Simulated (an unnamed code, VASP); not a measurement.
# Cross-check of SiSe2 between VASP and the unnamed code, part 2 of 2

Wanted: the spread between two codes on one cell, functional and k mesh. The cell is taken from a series of runs on this material, whose earlier steps may have relaxed, scaled, displaced or heated it; both programs get it as it stands.

VASP 6.6.1 and the unnamed code.

So far: The starting structure; the unnamed code: zone-centre phonons, PBE.

## 3. VASP: zone-centre phonons, PBE

Level of this step: PBE; plane waves and PAW (Si, Se) (VASP).

The same cell, functional, mesh and smearing now go to VASP, with its own data sets.

Lines of VASP's logs that name or quote its potential files are left out.

Contents of INCAR:

```
SYSTEM = SiSe2
PREC = Accurate
ENCUT = 500
EDIFF = 1E-08
NELM = 120
ISMEAR = 1
SIGMA = 0.2
LREAL = .FALSE.
ALGO = Normal
GGA = PE
NBANDS = 14
LORBIT = 11
LWAVE = .FALSE.
LCHARG = .FALSE.
ISIF = 2
IBRION = 8
LASPH = .TRUE.
GGA_COMPAT = .FALSE.
NELMDL = -8
KPAR = 2
```

Contents of POSCAR:

```
SiSe2
1.0
    3.6077093876      0.0000000000      0.0000000000
   -1.8038546938      2.9755885516      0.0000000000
    0.0000000000      0.0000000000     30.4600000000
Si Se
1 2
Direct
    0.3339419362      0.6678838724      0.3282994091
    0.6663623652      0.3327247305      0.3803956237
    0.6663623652      0.3327247305      0.2762031945
```

Contents of KPOINTS:

```
Automatic mesh
0
Gamma
15 15 1
0 0 0
```

Potentials, in the order of the species: Si and Se (PBE family, release 64).

On the command line:

```
mpirun -np 2 vasp_std
```

Numbers of over 12 decimals in the logs are rounded to 6 here.

The log of the run:

```text
[banner, memory and clock lines left out]
running    2 mpi-ranks, on    1 nodes
 distrk:  each k-point on    1 cores,    2 groups
 distr:  one band on    1 cores,    1 groups

 POSCAR found type information on POSCAR SiSe
 POSCAR found :  2 types and       3 ions
 LDA part: xc-table for (Slater+PW92), standard interpolation
 POSCAR, INCAR and KPOINTS ok, starting setup
 FFT: planning ... GRIDC
 FFT: planning ... GRID_SOFT
 FFT: planning ... GRID
 WAVECAR not read
 entering main loop
       N       E                     dE             d eps       ncg     rms          rms(c)
DAV:   1     0.117360148784E+03    0.11736E+03   -0.44139E+03  1792   0.739E+02
DAV:   2     0.206115517802E+01   -0.11530E+03   -0.10778E+03  3092   0.130E+02
DAV:   3    -0.119165388664E+02   -0.13978E+02   -0.13641E+02  2392   0.592E+01
DAV:   4    -0.123058196834E+02   -0.38928E+00   -0.38684E+00  2350   0.119E+01
DAV:   5    -0.123132428625E+02   -0.74232E-02   -0.74201E-02  2364   0.167E+00
DAV:   6    -0.123134837530E+02   -0.24089E-03   -0.24088E-03  2460   0.314E-01
DAV:   7    -0.123134915236E+02   -0.77706E-05   -0.77701E-05  2484   0.520E-02
DAV:   8    -0.123134919127E+02   -0.38910E-06   -0.38903E-06  2670   0.107E-02    0.520E+00
DAV:   9    -0.121673499622E+02    0.14614E+00   -0.15853E-01  2110   0.226E+00    0.310E+00
DAV:  10    -0.121417627163E+02    0.25587E-01   -0.11968E-01  2320   0.194E+00    0.421E-01
DAV:  11    -0.121415548471E+02    0.20787E-03   -0.88952E-03  2236   0.583E-01    0.297E-01
DAV:  12    -0.121416039908E+02   -0.49144E-04   -0.84330E-04  2524   0.188E-01    0.104E-01
DAV:  13    -0.121416570263E+02   -0.53035E-04   -0.15583E-04  2368   0.781E-02    0.351E-02
DAV:  14    -0.121416983466E+02   -0.41320E-04   -0.49962E-05  2230   0.433E-02    0.143E-02
[...]
DAV:  21    -0.121418138420E+02   -0.13322E-05   -0.10885E-08  2182   0.357E-04    0.330E-04
DAV:  22    -0.121418154672E+02   -0.16252E-05   -0.17393E-08  2160   0.442E-04    0.125E-04
DAV:  23    -0.121418158525E+02   -0.38526E-06   -0.76549E-09  1986   0.244E-04    0.143E-04
DAV:  24    -0.121418161412E+02   -0.28875E-06   -0.14830E-10  1826   0.133E-04    0.624E-05
DAV:  25    -0.121418163007E+02   -0.15950E-06    0.47754E-10  1700   0.907E-05    0.493E-05
DAV:  26    -0.121418164210E+02   -0.12022E-06    0.24370E-10  1670   0.732E-05    0.123E-05
DAV:  27    -0.121418164342E+02   -0.13252E-07    0.10995E-09  1748   0.309E-05    0.617E-06
DAV:  28    -0.121418164390E+02   -0.47827E-08    0.11876E-09  1484   0.169E-05
   1 F= -.12141816E+02 E0= -.12142066E+02  d E =0.747366E-03
 Linear response reoptimize wavefunctions to high precision
DAV:   1    -0.121418164407E+02   -0.17262E-08    0.12022E-09  1604   0.101E-05
DAV:   2    -0.121418164407E+02    0.54570E-11    0.12105E-09  1640   0.459E-06
DAV:   3    -0.121418164407E+02   -0.30013E-10    0.12107E-09  1496   0.216E-06
 Linear response DOF=           6
 Linear response progress:
  Degree of freedom:   1/  6
       N       E                     dE             d eps       ncg     rms          rms(c)
RMM:   1    -0.163606317572E-01   -0.16361E-01    0.45389E-03  7510   0.795E-01
RMM:   2    -0.146357651655E-01    0.17249E-02   -0.10498E-03  5149   0.195E-01    0.670E-02
RMM:   3    -0.145947147677E-01    0.41050E-04   -0.38612E-05  5143   0.381E-02    0.397E-02
RMM:   4    -0.145586444495E-01    0.36070E-04   -0.23650E-05  5082   0.304E-02    0.420E-03
RMM:   5    -0.145383426746E-01    0.20302E-04   -0.49323E-07  5439   0.563E-03    0.164E-03
RMM:   6    -0.145297463152E-01    0.85964E-05    0.18546E-07  5569   0.197E-03    0.551E-04
RMM:   7    -0.145305356103E-01   -0.78930E-06   -0.10418E-07  5445   0.737E-04    0.999E-05
RMM:   8    -0.145304137956E-01    0.12181E-06   -0.67570E-09  5703   0.147E-04    0.324E-05
RMM:   9    -0.145305321768E-01   -0.11838E-06   -0.21009E-08  5616   0.712E-05    0.665E-06
RMM:  10    -0.145305093431E-01    0.22834E-07   -0.59523E-09  5791   0.197E-05    0.365E-06
RMM:  11    -0.145305139166E-01   -0.45735E-08   -0.31089E-09  5613   0.146E-05    0.761E-07
 first order change of Fermi-energy   0.20487E-03
 force on displaced ion       1 direction 1 :  -2.161  -0.001   0.000
 Linear response progress:
  Degree of freedom:   2/  6
       N       E                     dE             d eps       ncg     rms          rms(c)
RMM:   1    -0.160833744072E-01   -0.16083E-01    0.55182E-03  4256   0.797E-01
RMM:   2    -0.143755017664E-01    0.17079E-02   -0.10771E-03  2906   0.197E-01    0.685E-02
RMM:   3    -0.143365659703E-01    0.38936E-04   -0.40062E-05  2894   0.383E-02    0.402E-02
RMM:   4    -0.143026585304E-01    0.33907E-04   -0.18595E-05  2955   0.291E-02    0.459E-03
RMM:   5    -0.142869095981E-01    0.15749E-04   -0.75835E-07  3136   0.543E-03    0.186E-03
RMM:   6    -0.142767543571E-01    0.10155E-04   -0.21279E-07  3121   0.234E-03    0.534E-04
RMM:   7    -0.142769954432E-01   -0.24109E-06   -0.18350E-08  3139   0.749E-04    0.167E-04
RMM:   8    -0.142770645694E-01   -0.69126E-07   -0.15902E-09  3217   0.197E-04    0.395E-05
RMM:   9    -0.142771972891E-01   -0.13272E-06   -0.53375E-10  3166   0.899E-05    0.156E-05
RMM:  10    -0.142772012832E-01   -0.39941E-08   -0.63914E-10  3287   0.362E-05    0.101E-05
 first order change of Fermi-energy   0.41966E-01
 force on displaced ion       1 direction 2 :  -0.000  -3.561   0.000
 Linear response progress:
  Degree of freedom:   3/  6
       N       E                     dE             d eps       ncg     rms          rms(c)
RMM:   1    -0.334268306087E-01   -0.33427E-01    0.64499E-02  4629   0.101E+00
RMM:   2    -0.315787294004E-01    0.18481E-02   -0.21314E-03  2943   0.303E-01    0.115E-01
RMM:   3    -0.310893614018E-01    0.48937E-03   -0.57172E-04  3229   0.855E-02    0.786E-02
RMM:   4    -0.308752770667E-01    0.21408E-03   -0.10564E-04  3018   0.482E-02    0.431E-02
RMM:   5    -0.307562995572E-01    0.11898E-03   -0.70866E-05  3154   0.429E-02    0.926E-03
RMM:   6    -0.307749595534E-01   -0.18660E-04   -0.22280E-06  3153   0.900E-03    0.412E-03
RMM:   7    -0.307930005091E-01   -0.18041E-04    0.87871E-07  3151   0.417E-03    0.622E-04
RMM:   8    -0.307933827049E-01   -0.38220E-06    0.17655E-07  3247   0.116E-03    0.316E-04
RMM:   9    -0.307930760177E-01    0.30669E-06   -0.41281E-08  3268   0.730E-04    0.110E-04
RMM:  10    -0.307933880511E-01   -0.31203E-06   -0.12102E-08  3252   0.354E-04    0.707E-05
RMM:  11    -0.307933240242E-01    0.64027E-07   -0.29018E-08  3394   0.388E-04    0.502E-05
RMM:  12    -0.307932220958E-01    0.10193E-06    0.56147E-08  3419   0.134E-04    0.152E-05
RMM:  13    -0.307932813928E-01   -0.59297E-07   -0.35398E-08  3429   0.792E-05    0.203E-05
RMM:  14    -0.307932512666E-01    0.30126E-07    0.21634E-09  3380   0.377E-05    0.828E-06
RMM:  15    -0.307932574068E-01   -0.61403E-08    0.17556E-08  3382   0.297E-05    0.254E-06
 first order change of Fermi-energy  -0.26944E-06
 force on displaced ion       1 direction 3 :  -0.000   0.001 -10.868
 Linear response progress:
  Degree of freedom:   4/  6
       N       E                     dE             d eps       ncg     rms          rms(c)
RMM:   1    -0.750061496627E-01   -0.75006E-01    0.54009E-02  7406   0.158E+00
RMM:   2    -0.752795221338E-01   -0.27337E-03   -0.25306E-03  5058   0.299E-01    0.103E-01
RMM:   3    -0.755335824807E-01   -0.25406E-03   -0.13659E-04  5170   0.661E-02    0.561E-02
RMM:   4    -0.759693954588E-01   -0.43581E-03   -0.72077E-05  5199   0.474E-02    0.763E-03
RMM:   5    -0.759565426695E-01    0.12853E-04   -0.31042E-06  5502   0.101E-02    0.245E-03
RMM:   6    -0.759576978848E-01   -0.11552E-05   -0.92834E-08  5714   0.198E-03    0.116E-03
RMM:   7    -0.759660903501E-01   -0.83925E-05   -0.44520E-08  5303   0.102E-03    0.242E-04
RMM:   8    -0.759680919882E-01   -0.20016E-05   -0.33603E-08  5753   0.344E-04    0.635E-05
RMM:   9    -0.759678194809E-01    0.27251E-06   -0.11006E-08  5612   0.146E-04    0.195E-05
RMM:  10    -0.759680340286E-01   -0.21455E-06   -0.20474E-08  5935   0.427E-05    0.730E-06
RMM:  11    -0.759681149100E-01   -0.80881E-07    0.96332E-09  5510   0.250E-05    0.243E-06
RMM:  12    -0.759681142818E-01    0.62818E-09    0.65548E-10  5712   0.166E-05    0.473E-07
 first order change of Fermi-energy  -0.41725E-04
 force on displaced ion       2 direction 1 :   1.731  -0.000   0.001
 Linear response progress:
  Degree of freedom:   5/  6
       N       E                     dE             d eps       ncg     rms          rms(c)
RMM:   1    -0.739915174245E-01   -0.73992E-01    0.52072E-02  4180   0.158E+00
RMM:   2    -0.741575531977E-01   -0.16604E-03   -0.24529E-03  2852   0.296E-01    0.101E-01
RMM:   3    -0.744135312078E-01   -0.25598E-03   -0.12809E-04  2983   0.639E-02    0.558E-02
RMM:   4    -0.748421204333E-01   -0.42859E-03   -0.67752E-05  2995   0.457E-02    0.863E-03
RMM:   5    -0.748483358845E-01   -0.62155E-05   -0.30524E-06  3186   0.898E-03    0.495E-03
RMM:   6    -0.748357476772E-01    0.12588E-04   -0.73673E-07  3068   0.472E-03    0.133E-03
RMM:   7    -0.748442923558E-01   -0.85447E-05   -0.58546E-08  3262   0.125E-03    0.385E-04
RMM:   8    -0.748481430593E-01   -0.38507E-05    0.53555E-09  3019   0.484E-04    0.860E-05
RMM:   9    -0.748485149882E-01   -0.37193E-06    0.58910E-09  3247   0.180E-04    0.366E-05
RMM:  10    -0.748485087794E-01    0.62088E-08    0.40950E-10  3284   0.759E-05    0.114E-05
 first order change of Fermi-energy  -0.20902E-01
 force on displaced ion       2 direction 2 :  -0.000   1.051  -0.370
 Linear response progress:
  Degree of freedom:   6/  6
       N       E                     dE             d eps       ncg     rms          rms(c)
RMM:   1    -0.123184304138E+00   -0.12318E+00    0.60579E-02  4003   0.158E+00
RMM:   2    -0.121123118344E+00    0.20612E-02   -0.31655E-03  2943   0.328E-01    0.108E-01
RMM:   3    -0.120889726154E+00    0.23339E-03   -0.24958E-04  3202   0.789E-02    0.585E-02
RMM:   4    -0.120813069263E+00    0.76657E-04   -0.74815E-05  3066   0.392E-02    0.341E-02
RMM:   5    -0.120807942681E+00    0.51266E-05   -0.24528E-05  3221   0.258E-02    0.749E-03
RMM:   6    -0.120829822353E+00   -0.21880E-04   -0.82605E-07  3209   0.497E-03    0.235E-03
RMM:   7    -0.120837854867E+00   -0.80325E-05   -0.21718E-07  3217   0.238E-03    0.746E-04
RMM:   8    -0.120838365701E+00   -0.51083E-06   -0.70123E-08  3206   0.985E-04    0.402E-04
RMM:   9    -0.120842132507E+00   -0.37668E-05   -0.14919E-07  3264   0.119E-03    0.223E-04
RMM:  10    -0.120845968236E+00   -0.38357E-05   -0.11948E-07  3334   0.869E-04    0.980E-05
RMM:  11    -0.120846627797E+00   -0.65956E-06   -0.38602E-08  3392   0.423E-04    0.602E-05
RMM:  12    -0.120846689325E+00   -0.61528E-07   -0.31277E-08  3475   0.338E-04    0.293E-05
RMM:  13    -0.120846828438E+00   -0.13911E-06   -0.45986E-08  3473   0.151E-04    0.152E-05
RMM:  14    -0.120846907440E+00   -0.79003E-07   -0.22087E-08  3512   0.115E-04    0.869E-06
RMM:  15    -0.120846916231E+00   -0.87910E-08   -0.14423E-08  3497   0.732E-05    0.472E-06
 first order change of Fermi-energy   0.42549E+00
 force on displaced ion       2 direction 3 :  -0.000  -0.379 -10.043
 Linear response finished
```

Hardware: 2 MPI ranks of Intel Xeon Platinum 8488C (Sapphire Rapids), shared host.

Parts of OUTCAR (step 3):

```text
ion  position               nearest neighbor table
   1  0.334  0.668  0.328-   2 2.54   3 2.54   2 2.60   3 2.60   2 2.60   3 2.60
   2  0.666  0.333  0.380-   1 2.54   1 2.60   1 2.60
   3  0.666  0.333  0.276-   1 2.54   1 2.60   1 2.60

  LATTYP: Found a base centered orthorhombic cell.
 ALAT       =     3.6077093876
 B/A-ratio  =     1.6495721977
 C/A-ratio  =     8.4430303906

 Subroutine GETGRP returns: Found  4 space group operations
 (whereof  2 operations were pure point group operations)

The static configuration has the point symmetry C_1h.
 The point group associated with its full space group is C_2v.

 Found     64 irreducible k-points:

   k-points           NKPTS =     64   k-points in BZ     NKDIM =     64   number of bands    NBANDS=     14

   dimension x,y,z NGX =    28 NGY =   28 NGZ =  224
   dimension x,y,z NGXF=    56 NGYF=   56 NGZF=  448

   ENCUT  =  500.0 eV  36.75 Ry    6.06 a.u.   6.58  6.34 55.54*2*pi/ulx,y,z

   NELECT =      16.0000    total number of electrons

 k-points in reciprocal lattice and weights: Automatic mesh
   0.00000000  0.00000000  0.00000000       0.004
   0.06666667  0.00000000  0.00000000       0.018
   0.13333333 -0.00000000  0.00000000       0.018
   0.20000000 -0.00000000  0.00000000       0.018
   0.26666667 -0.00000000  0.00000000       0.018
   0.33333333  0.00000000  0.00000000       0.018
   0.40000000  0.00000000  0.00000000       0.018
   0.46666667  0.00000000  0.00000000       0.018
   0.00000000  0.06666667  0.00000000       0.009
[...]
0.00000000  0.46666667  0.00000000       0.009
   0.06666667  0.46666667  0.00000000       0.009

 average (electrostatic) potential at core
       1 -94.1272       2 -61.6380       3 -61.6380

  Total       -2.4635225     -0.7891864      0.0544810      0.0000000      0.0000000      0.0000000
  in kB      -12.0707091     -3.8668370      0.2669446      0.0000000      0.0000000      0.0000000
  external PRESSURE =      -5.2235338 kB  Pullay stress =       0.0000000 kB

  energy-cutoff  :      500.00
  volume of cell :      326.99
      direct lattice vectors                 reciprocal lattice vectors
     3.607709388  0.000000000  0.000000000     0.277184189  0.168033984  0.000000000
    -1.803854694  2.975588552  0.000000000     0.000000000  0.336067969  0.000000000
     0.000000000  0.000000000 30.460000000     0.000000000  0.000000000  0.032829941

 POSITION                                       TOTAL-FORCE (eV/Angst)
 -----------------------------------------------------------------------------------
      0.00000      1.98735     10.00000         0.000000     -0.002299      0.000000
      1.80385      0.99005     11.58685        -0.000000      0.001150      0.018596
      1.80385      0.99005      8.41315        -0.000000      0.001150     -0.018596
 -----------------------------------------------------------------------------------
    total drift:                                0.000000     -0.000187     -0.000004

 Eigenvectors and eigenvalues of the dynamical matrix
 ----------------------------------------------------

   1 f  =   10.556105 THz    66.325965 2PiTHz  352.113767 cm-1    43.656524 meV
             X         Y         Z           dx          dy          dz
      0.000000  1.987348 10.000000     0.000000   -0.000000    0.921287
      1.803855  0.990052 11.586851    -0.000000   -0.013608   -0.274645
      1.803855  0.990052  8.413149    -0.000000    0.013608   -0.274645

   2 f  =    6.828901 THz    42.907252 2PiTHz  227.787628 cm-1    28.242054 meV
             X         Y         Z           dx          dy          dz
      0.000000  1.987348 10.000000     0.000000    0.307608   -0.000000
      1.803855  0.990052 11.586851    -0.000000   -0.091678   -0.666546
      1.803855  0.990052  8.413149    -0.000000   -0.091678    0.666546

   3 f  =    5.936296 THz    37.298847 2PiTHz  198.013518 cm-1    24.550536 meV
             X         Y         Z           dx          dy          dz
      0.000000  1.987348 10.000000     0.000000    0.868484    0.000000
      1.803855  0.990052 11.586851    -0.000000   -0.259137    0.236043
      1.803855  0.990052  8.413149    -0.000000   -0.259137   -0.236043

   4 f  =    4.706375 THz    29.571023 2PiTHz  156.987756 cm-1    19.463992 meV
             X         Y         Z           dx          dy          dz
      0.000000  1.987348 10.000000    -0.921421    0.000000   -0.000000
      1.803855  0.990052 11.586851     0.274757    0.000000    0.000000
      1.803855  0.990052  8.413149     0.274757    0.000000    0.000000

   5 f  =    0.001437 THz     0.009029 2PiTHz    0.047933 cm-1     0.005943 meV
             X         Y         Z           dx          dy          dz
      0.000000  1.987348 10.000000    -0.000000   -0.000000   -0.388487
      1.803855  0.990052 11.586851    -0.000000   -0.000371   -0.651566
      1.803855  0.990052  8.413149    -0.000000    0.000371   -0.651566

   6 f/i=    0.000053 THz     0.000335 2PiTHz    0.001777 cm-1     0.000220 meV
             X         Y         Z           dx          dy          dz
      0.000000  1.987348 10.000000     0.388565   -0.000000   -0.000000
      1.803855  0.990052 11.586851     0.651543   -0.000000   -0.000000
      1.803855  0.990052  8.413149     0.651543   -0.000000   -0.000000

   7 f/i=    0.001298 THz     0.008156 2PiTHz    0.043301 cm-1     0.005369 meV
             X         Y         Z           dx          dy          dz
      0.000000  1.987348 10.000000     0.000000    0.388733   -0.000000
      1.803855  0.990052 11.586851     0.000000    0.651493    0.000092
      1.803855  0.990052  8.413149     0.000000    0.651493   -0.000092

   8 f/i=    3.474060 THz    21.828163 2PiTHz  115.882169 cm-1    14.367551 meV
             X         Y         Z           dx          dy          dz
      0.000000  1.987348 10.000000     0.000000   -0.000000   -0.017529
      1.803855  0.990052 11.586851     0.000000   -0.706976    0.005628
      1.803855  0.990052  8.413149    -0.000000    0.706976    0.005628

   9 f/i=    3.749421 THz    23.558307 2PiTHz  125.067221 cm-1    15.506352 meV
             X         Y         Z           dx          dy          dz
      0.000000  1.987348 10.000000     0.000000    0.000000    0.000000
      1.803855  0.990052 11.586851     0.707107    0.000000    0.000000
      1.803855  0.990052  8.413149    -0.707107   -0.000000    0.000000

 ELASTIC MODULI CONTR FROM IONIC RELAXATION (kBar)
 Direction    XX          YY          ZZ          XY          YZ          ZX
 --------------------------------------------------------------------------------
 XX          -3.1655     -1.7122    -15.9866      0.0000     -0.0000      0.0000
 YY          -1.7122     -0.9276     -8.0084      0.0000     -0.0000      0.0000
 ZZ         -15.9866     -8.0084   -361.6311      0.0000      0.0000      0.0000
 XY           0.0000      0.0000      0.0000     -2.2982     -0.0000      0.0000
 YZ          -0.0000     -0.0000      0.0000     -0.0000     -0.2276      0.0000
 ZX           0.0000      0.0000      0.0000      0.0000      0.0000      0.0000
 --------------------------------------------------------------------------------
```

## 4. Differences

Known differences besides the potentials themselves: the unnamed code cuts the interaction across the vacuum, VASP repeats the sheet without a dipole correction; the data sets hold 36 valence electrons in the unnamed code (on its PAW soft_1 files) and 16 in VASP; the cutoff is 420 eV in the unnamed code and 500 eV in VASP. Total energies have different zeros and are not compared.

Compared:

| quantity | unnamed code | VASP | difference |
| --- | --- | --- | --- |
| optical mode 1 (imaginary, printed as negative) (cm⁻¹) | -125.0 | -125.1 | +0.1 |
| optical mode 2 (imaginary, printed as negative) (cm⁻¹) | -115.9 | -115.9 | 0.0 |
| optical mode 3 (cm⁻¹) | 155.6 | 157.0 | -0.89 % |
| optical mode 4 (cm⁻¹) | 197.3 | 198.0 | -0.38 % |
| optical mode 5 (cm⁻¹) | 227.1 | 227.8 | -0.31 % |
| optical mode 6 (cm⁻¹) | 352.4 | 352.1 | +0.09 % |

Modes are paired by rising frequency, not by their patterns, so a pair may set unlike modes beside each other; they are those without the splitting of longitudinal modes. Where the cell holds vacuum, a pressure given here is an average over it and none of the material.

## 5. Outcome

```yaml
r_m_s_difference_of_the_optical_zone_centre_modes_each_program_s_sorted_by_frequency_zone_centre_phonons_pbe: 0.72 cm⁻¹
difference_in_optical_mode_3_zone_centre_phonons_pbe: -0.9 %
```

In words: The r.m.s. difference of the optical zone-centre modes, each program's sorted by frequency is 0.72 cm⁻¹ (zone-centre phonons, PBE). The data sets hold unlike numbers of valence electrons (36 in the unnamed code and 16 in VASP), so part of the differences may come from the potentials. Among the rows given in per cent, the largest difference of the zone-centre phonons, PBE pair is in optical mode 3, -0.9 %. Such differences can come from data sets, numerical settings and the points named under the comparisons, not from the functional's error against experiment.

[Lines on the potential files, build, host, timing and source positions are cut from VASP's logs without a mark.]

[Logs are printed without paths, hosts, clocks, repeated set-up lines and the standing remarks that a program may print on its own settings, such as how far it seeks lower states.]

[Hosts, paths, dates, database ids (printed as entryN), source tags and the programs' standing remarks are cut or masked in the printed files.]

[VASP runs that did not converge can be left out without a line of their own.]
